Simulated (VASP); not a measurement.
Calculation: optB88-vdW, VASP's PBE PAW potentials (set 64) (plane waves; VASP).

Input for VASP

POSCAR:
```
Mg2Ge
1
    0.0000000000     3.1899238299     3.1899238299
    3.1899238299     0.0000000000     3.1899238299
    3.1899238299     3.1899238299     0.0000000000
Mg Ge
2 1
Direct
  0.2500000000   0.2500000000   0.2500000000
  0.7500000000   0.7500000000   0.7500000000
  0.0000000000   0.0000000000   0.0000000000
```

**KPOINTS**
```
Automatic mesh
0
Gamma
7 7 7
0 0 0
```

INCAR:
```
SYSTEM  =  Mg2Ge
PARAM1  =  0.1833333333
LORBIT  =  11   # lm-projected
EDIFF  =  1E-7   # SCF stop (eV)
LEFG  =  .True.
LCHARG  =  .True.
PARAM2  =  0.22
ISMEAR  =  -5   # tetrahedra, Bloechl
NEDOS  =  601   # DOS grid
LUSE_VDW  =  .True.
NELM  =  100   # most electronic steps
LWAVE  =  .False.
PREC  =  Accurate
GGA  =  BO
ALGO  =  Normal   # blocked Davidson
ENCUT  =  520   # plane-wave cut-off (eV)
AGGAC  =  0.0
LREAL  =  .False.   # projection in real space or not
LMAXMIX  =  4   # l cut-off of mixed one-centre charges
ISIF  =  2   # forces and stress, cell fixed
LASPH  =  .True.   # aspherical one-centre terms
```

POTCAR, in this order: Mg Ge_d (PBE.64 set). Program: vasp_std.

Question: Estimate the energy per atom (σ→0).

Answer: 
```
Item                            Value
---------------------  --------------
energy per atom (σ→0)  -0.666 eV/atom
```

OSZICAR:
```
...
DAV:   8    -0.199690951981E+01   -0.51182E-02   -0.23590E-02   620   0.276E+00    0.146E-01
DAV:   9    -0.199700578701E+01   -0.96267E-04   -0.18820E-03   660   0.852E-01    0.266E-02
DAV:  10    -0.199704410014E+01   -0.38313E-04   -0.83956E-05   570   0.774E-02    0.129E-02
DAV:  11    -0.199705016550E+01   -0.60654E-05   -0.11726E-05   585   0.253E-02    0.204E-03
DAV:  12    -0.199705045542E+01   -0.28992E-06   -0.94928E-07   645   0.695E-03    0.154E-03
DAV:  13    -0.199705026016E+01    0.19526E-06   -0.28618E-07   605   0.501E-03    0.134E-04
DAV:  14    -0.199705025649E+01    0.36639E-08   -0.92765E-09   345   0.752E-04
   1 F= -.19970503E+01 E0= -.19970503E+01  d E =0.000000E+00
```

The compound is Mg2Ge in the antifluorite structure. It was relaxed first.
